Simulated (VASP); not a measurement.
```
GaN
1.0
    0.00000     2.19805     2.19805
    2.19805     0.00000     2.19805
    2.19805     2.19805     0.00000
Ga N
1 1
Direct
  0.00000   0.00000   0.00000
  0.25000   0.25000   0.25000
```

Method: RPA correlation on PBE orbitals, VASP's PBE PAW potentials (set 64) (plane waves; VASP). Run with PREC = Normal, 500 eV cut-off, 4×4×4 Γ-centred mesh, Gaussian smearing of 0.010 eV, potentials Ga_d_GW N_GW_new.

The mesh is coarse, so the correlation energy is not converged in k-points.

Problem. The job: GaN (zinc blende), 2 atoms, RPA@PBE, RPA step (544 bands), 500 eV, 4×4×4 Γ-centred mesh. Roughly how much core time does it take on a busy server core?

Solution. About 30 core-minutes (one run on a shared machine, a rough figure). It had 8 irreducible k-points, 544 bands, up to 544 plane waves and 0 electronic steps.

The compound is GaN in the zinc blende structure, a metastable form; wurtzite is the usual one. This cell is one point of a volume scan, at 0.92 of the reference volume. The k-mesh is coarse (spacing up to 0.62 per Å, 2π included), so the numbers may not be converged in it.
